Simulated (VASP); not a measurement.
# GeF₂: training a force field on the fly

GeF₂, molecule in box, 3 atoms in the cell. PBE, machine-learned force field trained on the fly; PAW potentials F, Ge (PBE set).

## Input

INCAR.step1:
```
SYSTEM = GeF2
  PREC = Normal
  ENCUT = 400
  EDIFF = 1E-5
  LREAL = .False.
  ALGO = Fast
  NELMIN = 4
  NELM = 100
  ISYM = 0
  ISMEAR = 0
  SIGMA = 0.05
  LWAVE = .False.
  LCHARG = .False.
  IBRION = 0
  ISIF = 2
  TEBEG = 300
  POTIM = 0.7
  RANDOM_SEED = 805419 0 0
  MDALGO = 1
  ANDERSEN_PROB = 0.1
  NSW = 160
  ML_LMLFF = .True.
  ML_MODE = train
  ML_CTIFOR = 1E-6
  ML_WTSIF = 1E-10
  ML_NMDINT = 1
  ML_ICRITERIA = 0
```

INCAR.step2:
```
SYSTEM = GeF2
  PREC = Normal
  ENCUT = 400
  EDIFF = 1E-5
  LREAL = .False.
  ALGO = Fast
  NELMIN = 4
  NELM = 100
  ISYM = 0
  ISMEAR = 0
  SIGMA = 0.05
  LWAVE = .False.
  LCHARG = .False.
  IBRION = 0
  ISIF = 2
  TEBEG = 180
  POTIM = 0.7
  RANDOM_SEED = 863723 0 0
  MDALGO = 3
  LANGEVIN_GAMMA = 10 10
  NSW = 2500
  TEEND = 375
  ML_LMLFF = .True.
  ML_MODE = train
  ML_CTIFOR = 0.02
  ML_WTSIF = 1E-10
  ML_NMDINT = 2
```

INCAR.step3:
```
SYSTEM = GeF2
  PREC = Normal
  ENCUT = 400
  EDIFF = 1E-5
  LREAL = .False.
  ALGO = Fast
  NELMIN = 4
  NELM = 100
  ISYM = 0
  ISMEAR = 0
  SIGMA = 0.05
  LWAVE = .False.
  LCHARG = .False.
  ML_LMLFF = .True.
  ML_MODE = refit
```

INCAR.step4:
```
SYSTEM = GeF2
  PREC = Normal
  ENCUT = 400
  ISYM = 0
  ISMEAR = 0
  SIGMA = 0.05
  LWAVE = .False.
  LCHARG = .False.
  ML_LMLFF = .True.
  ML_MODE = run
  NWRITE = 2
  IBRION = -1
  NSW = 0
```

INCAR.step5:
```
SYSTEM = GeF2
  PREC = Normal
  ENCUT = 400
  EDIFF = 1E-5
  LREAL = .False.
  ALGO = Fast
  NELMIN = 4
  NELM = 100
  ISYM = 0
  ISMEAR = 0
  SIGMA = 0.05
  LWAVE = .False.
  LCHARG = .False.
```

INCAR.step6:
```
SYSTEM = GeF2
  PREC = Normal
  ENCUT = 400
  ISYM = 0
  ISMEAR = 0
  SIGMA = 0.05
  LWAVE = .False.
  LCHARG = .False.
  ML_LMLFF = .True.
  ML_MODE = run
  NWRITE = 0
  IBRION = 2
  NSW = 300
  EDIFFG = -2E-4
  ISIF = 2
```

INCAR.step9, as INCAR.step6 but for:
```
- IBRION = 2
- NSW = 300
- EDIFFG = -2E-4
- ISIF = 2
+ IBRION = 5
+ NFREE = 2
+ POTIM = 0.01
+ NSW = 1
```

KPOINTS:
```
k-points
0
Gamma
  1 1 1
```

POSCAR.step1:
```
GeF2
1.0
    7.5000000000      0.0000000000      0.0000000000
    0.0000000000      8.5000000000      0.0000000000
    0.0000000000      0.0000000000      7.5000000000
F Ge
2 1
Direct
    0.4124400000      0.3568294100      0.4454866700
    0.5062399900      0.6431705900      0.5337000000
    0.5875600000      0.4517235300      0.5545133300
```

Commands (each step's output is kept before the next begins):
```
cat potpaw_PBE.64/F/POTCAR potpaw_PBE.64/Ge/POTCAR > POTCAR
cp INCAR.step1 INCAR
cp POSCAR.step1 POSCAR
mpirun -np 4 vasp_gam > vasp.out
cp ML_ABN ../ML_AB
cp CONTCAR POSCAR
cp ../ML_AB ML_AB
cp INCAR.step2 INCAR
mpirun -np 4 vasp_gam > vasp.out
cp ML_ABN ../ML_AB
cp CONTCAR POSCAR
cp ../ML_AB ML_AB
cp INCAR.step3 INCAR
mpirun -np 4 vasp_gam > vasp.out
cp ML_FFN ../ML_FF
cp ../ML_FF ML_FF
rm ML_AB
cp INCAR.step4 INCAR
mpirun -np 4 vasp_gam > vasp.out
cp INCAR.step5 INCAR
mpirun -np 4 vasp_gam > vasp.out
cp INCAR.step6 INCAR
mpirun -np 4 vasp_gam > vasp.out
cp CONTCAR ../POSCAR.min
cp CONTCAR POSCAR
cp INCAR.step5 INCAR
mpirun -np 4 vasp_gam > vasp.out
cp INCAR.step4 INCAR
mpirun -np 4 vasp_gam > vasp.out
cp INCAR.step9 INCAR
mpirun -np 4 vasp_gam > vasp.out
# HESSEMAT: energy, positions and Cartesian Hessian from this step
cp HESSEMAT ../HESSEMAT
```

## Result

- Force error of the fit (eV/Å): 0.071
- Energy error of the fit (eV/atom): 0.0019
- DFT steps: 166

The training runs are MD at 180 to 375 K, 1.9 ps in all.

Between the relaxed minimum and a frame of the training run, the force field gives 0.324 eV and DFT -0.034 eV.

So the force field is off by 0.36 eV there.

ML_LOGFILE.step1:
```
# STATUS This line describes the overall status of each step.
# STATUS
# STATUS nstep ..... MD time step or input structure counter
# STATUS state ..... One-word description of step action
# STATUS             - "accurate"  (1) : Errors are low, force field is used
# STATUS             - "threshold" (2) : Errors exceeded threshold, structure is sampled from ab initio
# STATUS             - "learning"  (3) : Stored configurations are used for training force field
# STATUS             - "critical"  (4) : Errors are high, ab initio sampling and learning is enforced
# STATUS             - "predict"   (5) : Force field is used in prediction mode only, no error checking
# STATUS             - "predfast"  (6) : Prediction mode only, no error checking, no error estimates
# STATUS             - "interval"  (7) : Errors exceeded threshold, but too close to last sampling (ML_NMDINT)
# STATUS is ........ Integer representation of above one-word description (integer in parenthesis)
# STATUS doabin .... Perform ab initio calculation (T/F)
# STATUS iff ....... Force field available (T/F, False after startup hints to possible convergence problems)
[... 34 lines left out ...]
BEEF                  157   5.44191212E-06   1.10573770E-03   6.11612252E-04   1.00000000E-06   8.68867320E-02   5.26991347E-02
BEEF                  158   5.63271135E-06   1.13322127E-03   6.32833978E-04   1.00000000E-06   1.16465325E-01   6.94068812E-02
BEEF                  159   5.76181987E-06   1.16247980E-03   6.53368962E-04   1.00000000E-06   8.47593226E-02   5.13146050E-02
BEEF                  160   5.92535297E-06   1.20284143E-03   6.79798105E-04   1.00000000E-06   1.31668837E-01   7.79211243E-02
ERR                   157   7.10430339E-05   4.71365637E-03   4.79884084E+00
ERR                   158   6.99875920E-05   4.72425094E-03   4.78910461E+00
ERR                   159   7.02124294E-05   4.73017935E-03   4.81674891E+00
ERR                   160   7.04006881E-05   4.74872479E-03   4.82395797E+00
```

ML_LOGFILE.step2:
```
# STATUS This line describes the overall status of each step.
# STATUS
# STATUS nstep ..... MD time step or input structure counter
# STATUS state ..... One-word description of step action
# STATUS             - "accurate"  (1) : Errors are low, force field is used
# STATUS             - "threshold" (2) : Errors exceeded threshold, structure is sampled from ab initio
# STATUS             - "learning"  (3) : Stored configurations are used for training force field
# STATUS             - "critical"  (4) : Errors are high, ab initio sampling and learning is enforced
# STATUS             - "predict"   (5) : Force field is used in prediction mode only, no error checking
# STATUS             - "predfast"  (6) : Prediction mode only, no error checking, no error estimates
# STATUS             - "interval"  (7) : Errors exceeded threshold, but too close to last sampling (ML_NMDINT)
# STATUS is ........ Integer representation of above one-word description (integer in parenthesis)
# STATUS doabin .... Perform ab initio calculation (T/F)
# STATUS iff ....... Force field available (T/F, False after startup hints to possible convergence problems)
[... 30 lines left out ...]
SPRSC                   0       160       160 F         30        30 Ge        15        15
SPRSC                2415       165       165 F         40        35 Ge        20        17
BEEF                 2497   6.67197742E-05   6.12220292E-03   3.12531019E-03   2.00000000E-02   8.80712923E-02   4.07319011E-02
BEEF                 2498   6.76886112E-05   6.12073246E-03   3.12641346E-03   2.00000000E-02   8.76284072E-02   4.05888330E-02
BEEF                 2499   6.85182554E-05   6.11516890E-03   3.12535009E-03   2.00000000E-02   8.72649679E-02   4.04715108E-02
BEEF                 2500   6.93045454E-05   6.10165978E-03   3.12025123E-03   2.00000000E-02   8.69293990E-02   4.03603606E-02
ERR                     0   7.01752100E-05   4.74442805E-03   4.80656670E+00
ERR                  2415   6.15304000E-05   4.73934676E-03   4.62658807E+00
```

ML_LOGFILE.step3:
```
# STATUS This line describes the overall status of each step.
# STATUS
# STATUS nstep ..... MD time step or input structure counter
# STATUS state ..... One-word description of step action
# STATUS             - "accurate"  (1) : Errors are low, force field is used
# STATUS             - "threshold" (2) : Errors exceeded threshold, structure is sampled from ab initio
# STATUS             - "learning"  (3) : Stored configurations are used for training force field
# STATUS             - "critical"  (4) : Errors are high, ab initio sampling and learning is enforced
# STATUS             - "predict"   (5) : Force field is used in prediction mode only, no error checking
# STATUS             - "predfast"  (6) : Prediction mode only, no error checking, no error estimates
# STATUS             - "interval"  (7) : Errors exceeded threshold, but too close to last sampling (ML_NMDINT)
# STATUS is ........ Integer representation of above one-word description (integer in parenthesis)
# STATUS doabin .... Perform ab initio calculation (T/F)
# STATUS iff ....... Force field available (T/F, False after startup hints to possible convergence problems)
[... 19 lines left out ...]
# BEEF bee_max_stress ... Bayesian error estimate of stresses (max) (kB)
# BEEF bee_ave_stress ... Bayesian error estimate of stresses (average) (kB)
# BEEF              nstep       bee_energy    bee_max_force    bee_ave_force        threshold   bee_max_stress   bee_ave_stress
# BEEF                  2                3                4                5                6                7                8
# SPRSC This line shows the results of sparsification regarding the number
# SPRSC of reference structures and local reference configurations.
# SPRSC
STATUS                  0  learning  3      T      F         0         0
STATUS                  1  accurate  1      F      T         1         1
SPRSC                   0       165       165 F         35        35 Ge        17        17
ERR                     0   1.90188440E-03   7.12550688E-02   5.13638024E-01
```

Limits: the refit leaves out ML_WTSIF, which the training sets, so it also fits the stress of the vacuum and its force errors grow; set it there too.

VASP 6.6.1 took 80 s on 4 cores (AMD EPYC 9R45 (Zen 5)), a shared host.
